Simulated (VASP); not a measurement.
# Ba2SeO (P4/mmm) in VASP: G0W0 quasiparticle levels with r2SCAN

Aim: the G0W0 quasiparticle levels of Ba2SeO with r2SCAN.

Everything below comes from runs of VASP 6.6.1. Logs are shortened: lines on timing, memory, paths and dates and some standing lists are left out, and cuts for length are marked.

## (1) The cell of the first run

The structure is tetragonal, space group P4/mmm (No. 123). Conventional cell: a = 4.401 Å, b = 4.401 Å, c = 6.235 Å, α = 90.00°, β = 90.00°, γ = 90.00°. O (site symmetry 4/mmm) has 6 Ba at 3.11 to 3.12 Å within 4.1 Å. Ba (site symmetry 4/mmm) has 4 Se at 3.11 Å and 2 O at 3.12 Å within 4.1 Å. Ba (site symmetry 4/mmm) has 4 O at 3.11 Å and 2 Se at 3.12 Å within 4.1 Å. Within 4.1 Å of Se (site symmetry 4/mmm) lie 6 Ba at 3.11 to 3.12 Å.

## (2) G0W0 quasiparticle levels, r2SCAN

File POSCAR:

```
Ba2SeO
1.0
    4.4010517887      0.0000000000      0.0000000000
    0.0000000000      4.4010517887      0.0000000000
    0.0000000000      0.0000000000      6.2351468621
O Ba Se
1 2 1
Direct
    0.0000000000      0.0000000000      0.0000000000
    0.0000000000      0.0000000000      0.5000000000
    0.5000000000      0.5000000000      0.0000000000
    0.5000000000      0.5000000000      0.5000000000
```

File INCAR.step1:

```
  PREC = Accurate
  ENCUT = 500
  EDIFF = 1E-8
  ISMEAR = 0
  SIGMA = 0.01
  LREAL = False
  LASPH = True
  NELM = 80
  ALGO = Normal
  LWAVE = True
  LCHARG = False
  METAGGA = R2SCAN
  LMIXTAU = True
```

File INCAR.step2:

```
  PREC = Accurate
  ENCUT = 500
  EDIFF = 1E-8
  ISMEAR = 0
  SIGMA = 0.01
  LREAL = False
  LASPH = True
  NELM = 1
  ALGO = Exact
  LWAVE = True
  LCHARG = False
  METAGGA = R2SCAN
  LMIXTAU = True
  NBANDS = 470
  LOPTICS = True
  ISTART = 1
```

File INCAR.step3:

```
  PREC = Accurate
  ENCUT = 500
  EDIFF = 1E-8
  ISMEAR = 0
  SIGMA = 0.01
  LREAL = False
  LASPH = True
  ALGO = EVGW0
  LWAVE = False
  LCHARG = False
  METAGGA = R2SCAN
  LMIXTAU = True
  NELMGW = 1
  NBANDS = 470
  ENCUTGW = 140.0
  NOMEGA = 96
  PRECFOCK = Fast
  ISTART = 1
  NBANDSGW = 24
  OMEGAMAX = 20
```

File KPOINTS:

```
regular mesh
0
Gamma
  4 4 2
```

Potentials or basis: VASP PAW PBE potentials, release 64 (O_GW, Ba_sv_GW, Se_GW).

Command:

```
$ cat potpaw_PBE.64/O_GW/POTCAR potpaw_PBE.64/Ba_sv_GW/POTCAR potpaw_PBE.64/Se_GW/POTCAR > POTCAR
$ cp INCAR.step1 INCAR
$ mpirun -np 1 vasp_std > vasp.out
$ cp INCAR.step2 INCAR
$ mpirun -np 1 vasp_std > vasp.out
$ cp INCAR.step3 INCAR
$ mpirun -np 1 vasp_std > vasp.out
```

OUTCAR:

```text
PREC = Accurate
   ENCUT = 500
   EDIFF = 1E-8
   ISMEAR = 0
   LREAL = False
   LASPH = True
   METAGGA = R2SCAN
   NELMGW = 1
   ENCUTGW = 140.0
   PRECFOCK = Fast
   ISTART = 1

 ion  position               nearest neighbor table
   1  0.000  0.000  0.000-
   2  0.000  0.000  0.500-
   3  0.500  0.500  0.000-
   4  0.500  0.500  0.500-

  LATTYP: Found a simple tetragonal cell.
 ALAT       =     4.4010517887
 C/A-ratio  =     1.4167401706

  Lattice vectors:

 A1 = (   4.4010517887,   0.0000000000,   0.0000000000)
 A2 = (   0.0000000000,   4.4010517887,   0.0000000000)
 A3 = (   0.0000000000,   0.0000000000,   6.2351468621)

Analysis of symmetry for initial positions (statically):
=====================================================================
 Subroutine PRICEL returns:
 Original cell was already a primitive cell.

 Routine SETGRP: Setting up the symmetry group for a
 simple tetragonal supercell.

 Subroutine GETGRP returns: Found 16 space group operations
 (whereof 16 operations were pure point group operations)
 out of a pool of 16 trial point group operations.

The static configuration has the point symmetry D_4h.

Analysis of symmetry for dynamics (positions and initial velocities):
=====================================================================
 Subroutine PRICEL returns:
 Original cell was already a primitive cell.

 Routine SETGRP: Setting up the symmetry group for a
 simple tetragonal supercell.

 Subroutine GETGRP returns: Found 16 space group operations
 (whereof 16 operations were pure point group operations)
 out of a pool of 16 trial point group operations.

The dynamic configuration has the point symmetry D_4h.

 Subroutine INISYM returns: Found 16 space group operations
 (whereof 16 operations are pure point group operations),
 and found     1 'primitive' translations

----------------------------------------------------------------------------------------

                                     Primitive cell

  volume of cell :     120.7702

  direct lattice vectors                    reciprocal lattice vectors
     4.401051789  0.000000000  0.000000000     0.227218412  0.000000000  0.000000000
     0.000000000  4.401051789  0.000000000     0.000000000  0.227218412  0.000000000
     0.000000000  0.000000000  6.235146862     0.000000000  0.000000000  0.160381146

  length of vectors
     4.401051789  4.401051789  6.235146862     0.227218412  0.227218412  0.160381146

  position of ions in fractional coordinates (direct lattice)
     0.000000000  0.000000000  0.000000000
     0.000000000  0.000000000  0.500000000
     0.500000000  0.500000000  0.000000000
     0.500000000  0.500000000  0.500000000

  ion indices of the primitive-cell ions
   primitive index   ion index
                 1           1
                 2           2
                 3           3
                 4           4

----------------------------------------------------------------------------------------

 KPOINTS: regular mesh

Automatic generation of k-mesh.
 Grid dimensions read from file:
 generate k-points for:    4    4    2

 Generating k-lattice:

  Cartesian coordinates                     Fractional coordinates (reciprocal lattice)
     0.056804603  0.000000000  0.000000000     0.250000000  0.000000000  0.000000000
     0.000000000  0.056804603  0.000000000     0.000000000  0.250000000  0.000000000
     0.000000000  0.000000000  0.080190573     0.000000000  0.000000000  0.500000000

  Length of vectors
     0.056804603  0.056804603  0.080190573

  Shift w.r.t. Gamma in fractional coordinates (k-lattice)
     0.000000000  0.000000000  0.000000000

 Subroutine IBZKPT returns following result:
 ===========================================

 Found     12 irreducible k-points:

 Following reciprocal coordinates:
            Coordinates               Weight
  0.000000  0.000000  0.000000      1.000000
  0.250000  0.000000  0.000000      4.000000
  0.500000  0.000000  0.000000      2.000000
  0.250000  0.250000  0.000000      4.000000
  0.500000  0.250000  0.000000      4.000000
  0.500000  0.500000  0.000000      1.000000
  0.000000  0.000000  0.500000      1.000000
  0.250000  0.000000  0.500000      4.000000
  0.500000  0.000000  0.500000      2.000000
  0.250000  0.250000  0.500000      4.000000
  0.500000  0.250000  0.500000      4.000000
  0.500000  0.500000  0.500000      1.000000
   k-points           NKPTS =     12   k-points in BZ     NKDIM =     32   number of bands    NBANDS=    470
   number of dos      NEDOS =    301   number of ions     NIONS =      4
   total plane-waves  NPLWV =  49152
   dimension x,y,z NGX =    32 NGY =   32 NGZ =   48
   dimension x,y,z NGXF=    64 NGYF=   64 NGZF=   96
   ions per type =               1   2   1
   NGX,Y,Z   is equivalent  to a cutoff of  12.09, 12.09, 12.80 a.u.
   NGXF,Y,Z  is equivalent  to a cutoff of  24.18, 24.18, 25.60 a.u.
 SYSTEM =  unknown system
   PREC   = accura    normal or accurate (medium, high low for compatibility)
   ISTART =      1    job   : 0-new  1-cont  2-samecut
   ICHARG =      0    charge: 1-file 2-atom 10-const
   ISPIN  =      1    spin polarized calculation?
   LNONCOLLINEAR =      F non collinear calculations
   LSORBIT =      F    spin-orbit coupling
   LASPH  =      T    aspherical Exc in radial PAW
   ENCUT  =  500.0 eV  36.75 Ry    6.06 a.u.   8.02  8.02 11.37*2*pi/ulx,y,z
   NELM   =     60;   NELMIN=  2; NELMDL=  0     # of ELM steps
   EDIFF  = 0.1E-07   stopping-criterion for ELM
   LREAL  =      F    real-space projection
   EDIFFG = 0.1E-06   stopping-criterion for IOM
   NSW    =      0    number of steps for IOM
   IBRION =     -1    ionic relax: 0-MD 1-quasi-New 2-CG
   NFREE  =      0    steps in history (QN), initial steepest desc. (CG)
   ISIF   =      0    stress and relaxation
   ISYM   =      3    0-nonsym 1-usesym 2-fastsym
   POTIM  = 0.5000    time-step for ionic-motion
   TEBEG  =    0.0;   TEEND  =   0.0 temperature during run
   PSTRESS=    0.0 pullay stress
   NELECT =      32.0000    total number of electrons
   NUPDOWN=      -1.0000    fix difference up-down
   EMIN   =  10.00;   EMAX   =-10.00  energy-range for DOS
   EFERMI =   0.00;   METHOD = LEGACY
   ISMEAR =     0;   SIGMA  =   0.01  broadening in eV -4-tet -1-fermi 0-gaus
   EFERMI_NEDOS =   21; number of points for ismear=-14 and -15
   IALGO  =     38    algorithm
   IMIX   =      4    mixing-type and parameters
     AMIX     =   0.40;   BMIX     =  1.00
     AMIX_MAG =   1.60;   BMIX_MAG =  1.00
  volume/ion in A,a.u.               =      30.19       203.75
  Fermi-wavevector in a.u.,A,eV,Ry     =   1.051490  1.987027 15.043012  1.105630
  Thomas-Fermi vector in A             =   2.186535
   LORBIT       =      0    0 simple, 1 ext, 2 COOP (PROOUT), +10 PAW based schemes
   METAGGA = R2SCAN    functional components
   LHFCALC =     T    Hartree Fock is set to
   PRECFOCK=fast      Normal, Fast or Accurate (Low or Medium for compatibility)
   ENCUT4O =  -1.0   cutoff for four orbital integrals eV
   NKREDX  =     1    reduce k-point grid by
   NKREDY  =     1    reduce k-point grid by
   NKREDZ  =     1    reduce k-point grid by
   AEXX    =    1.0000 exact exchange contribution
   HFSCREEN=    0.0000 screening length (either q_TF or 0.3 A-1)
   HFSCREENC=   0.0000 screening length for correlation (either q_TF or 0.3 A-1)
   ENCUTFOCK=  -1.0 apply spherical cutoff to Coloumb kernel
   IVDW    =     0    specifies the selected vdW correction
   LEPSILON=     F    determine dielectric tensor
   LRPA    =     F    only Hartree local field effects (RPA)
   LRPAFORCE           =     F    calculate RPA forces
   ENCUTGW             = 140.0    cutoff for response function in eV
   ENCUTGWSOFT         = 112.0    soft cutoff for Coulomb kernel in GW response function in eV
   ENCUTLF             =  -1.0    cutoff for local field effects
   NELMGW              =     1    number of iterations in solving QP/BSE equation
   NELMHF              =     1    number of iterations in the inner HF iteration
   NKREDLFX            =     1    NKREDLFY  =   1   NKREDLFZ  =   1
 non-spin polarized calculation
 Gauss-broadening in eV      SIGMA  =   0.01
  energy-cutoff  :      500.00
  volume of cell :      120.77
 maximum number of plane-waves:      3096
  NGX = 18; NGY = 18; NGZ = 28
   NGX = 17   NGY = 17   NGZ = 23
 maximum number of plane-waves:       481
 NGX is ok and might be reduce to    18

 QP shifts <psi_nk| G(iteration)W_0 |psi_nk>: iteration 1
 for sc-GW calculations column KS-energies equals QP-energies in previous step
 and V_xc(KS)=  KS-energies - (<T + V_ion + V_H > + <T+V_H+V_ion>^1  + <V_x>^1)

 k-point   1 :       0.0000    0.0000    0.0000
  band No.  KS-energies  QP-energies   sigma(KS)   V_xc(KS)     V^pw_x(r,r')   Z            occupation Imag(sigma)

      1     -24.3139     -24.6972     -16.4863     -15.8357     -24.3132       0.5893       2.0000       0.9038
      2     -24.2006     -24.5970     -16.5433     -15.8939     -24.3565       0.6105       2.0000       0.9774
      3     -12.3664     -12.3436     -20.8668     -20.9058     -30.6336       0.5842       2.0000       0.6498
      4      -9.5422     -10.8583     -15.6106     -13.8502     -18.7970       0.7476       2.0000       0.2114
      5      -9.1574     -10.3927     -15.8441     -14.2110     -18.9844       0.7564       2.0000       0.1906
      6      -9.1574     -10.3927     -15.8441     -14.2110     -18.9844       0.7564       2.0000       0.1906
[... 16 lines left out ...]
     23       8.1744       8.6450      -9.2987      -9.8895      -5.3546       0.7966       0.0000      -0.0645
     24       9.1721       9.6399      -9.1772      -9.7702      -5.0362       0.7887       0.0000      -0.0767

 k-point   2 :       0.2500    0.0000    0.0000
  band No.  KS-energies  QP-energies   sigma(KS)   V_xc(KS)     V^pw_x(r,r')   Z            occupation Imag(sigma)

      1     -24.2957     -24.6783     -16.5028     -15.8553     -24.3193       0.5910       2.0000       0.8850
      2     -24.1959     -24.5903     -16.5405     -15.8935     -24.3577       0.6095       2.0000       0.9768
      3     -12.4276     -12.4180     -20.6670     -20.6833     -30.3575       0.5837       2.0000       0.6471
      4     -10.1349     -10.9937     -14.8678     -13.6661     -19.5517       0.7147       2.0000       0.5953
      5      -9.4618     -10.7737     -15.7078     -13.9502     -18.8527       0.7465       2.0000       0.1987
      6      -9.0856     -10.3167     -15.8930     -14.2694     -18.9999       0.7583       2.0000       0.1842
[... 16 lines left out ...]
     23       8.9239       9.4508      -8.7628      -9.4478      -4.4892       0.7691       0.0000      -0.1188
     24       9.5732      10.1880     -10.0300     -10.8191      -5.9243       0.7792       0.0000      -0.0793

 k-point   3 :       0.5000    0.0000    0.0000
  band No.  KS-energies  QP-energies   sigma(KS)   V_xc(KS)     V^pw_x(r,r')   Z            occupation Imag(sigma)

      1     -24.2763     -24.6594     -16.5226     -15.8783     -24.3259       0.5945       2.0000       0.8618
      2     -24.1922     -24.5871     -16.5362     -15.8899     -24.3584       0.6110       2.0000       0.9825
      3     -12.4886     -12.4903     -20.4704     -20.4673     -30.0898       0.5733       2.0000       0.6436
      4     -10.5550     -11.3889     -14.7369     -13.5404     -19.5654       0.6970       2.0000       0.5750
      5      -9.3572     -10.6670     -15.8663     -14.1074     -18.9513       0.7447       2.0000       0.1789
      6      -8.9942     -10.2198     -15.9547     -14.3655     -19.0463       0.7712       2.0000       0.1878
[... 218 lines left out ...]
      1     -24.2670     -24.6585     -16.5439     -15.8873     -24.3301       0.5963       2.0000       0.8525
      2     -24.1799     -24.5739     -16.5378     -15.9000     -24.3630       0.6177       2.0000       0.9812
      3     -12.4885     -12.4944     -20.4810     -20.4709     -30.0949       0.5809       2.0000       0.6464
      4     -10.6066     -11.4376     -14.7493     -13.5199     -19.5196       0.6760       2.0000       0.5355
      5      -9.2352     -10.4433     -15.7417     -14.1365     -18.9497       0.7526       2.0000       0.2054
      6      -9.1545     -10.4248     -15.9257     -14.2549     -19.0008       0.7603       2.0000       0.1882
[... 16 lines left out ...]
     23       9.7599      10.3080      -9.3931     -10.1147      -4.7501       0.7596       0.0000      -0.1341
     24      10.1842      10.8362      -8.9869      -9.8285      -4.5024       0.7748       0.0000      -0.1152

 k-point  12 :       0.5000    0.5000    0.5000
  band No.  KS-energies  QP-energies   sigma(KS)   V_xc(KS)     V^pw_x(r,r')   Z            occupation Imag(sigma)

      1     -24.2588     -24.6532     -16.5544     -15.8952     -24.3342       0.5983       2.0000       0.8542
      2     -24.1681     -24.5609     -16.5434     -15.9098     -24.3679       0.6200       2.0000       0.9858
      3     -12.4272     -12.4175     -20.6954     -20.7119     -30.3949       0.5881       2.0000       0.6500
      4     -10.1145     -11.0218     -14.9721     -13.7170     -19.5553       0.7229       2.0000       0.5786
      5      -9.4574     -10.6628     -15.5666     -13.9460     -18.8792       0.7438       2.0000       0.2233
      6      -9.4574     -10.6628     -15.5666     -13.9460     -18.8792       0.7438       2.0000       0.2233
[... 16 lines left out ...]
     23      10.1281      10.6354      -9.6762     -10.3194      -5.4485       0.7888       0.0000      -0.0801
     24      10.7180      11.3269      -9.7676     -10.5603      -4.9893       0.7680       0.0000      -0.1533
```

Wall time 28 min (1 thread of Intel Xeon 6975P-C (Granite Rapids), shared host); peak memory 2.8 GiB.

What came out:

```yaml
Quasiparticle_gap: 2.33 eV
Least_direct_quasiparticle_gap: 2.33 eV
Band_gap_of_the_starting_levels_on_the_mesh: 1.81 eV
Least_direct_gap_of_the_starting_levels_on_the_mesh: 1.81 eV
```

Caveat: the k points lie up to 0.50 Å⁻¹ apart; bands, screening cutoff and mesh are small and nothing is extrapolated, so the quasiparticle values aren't converged; spin-orbit coupling is left out, which moves the levels of the heavy elements.
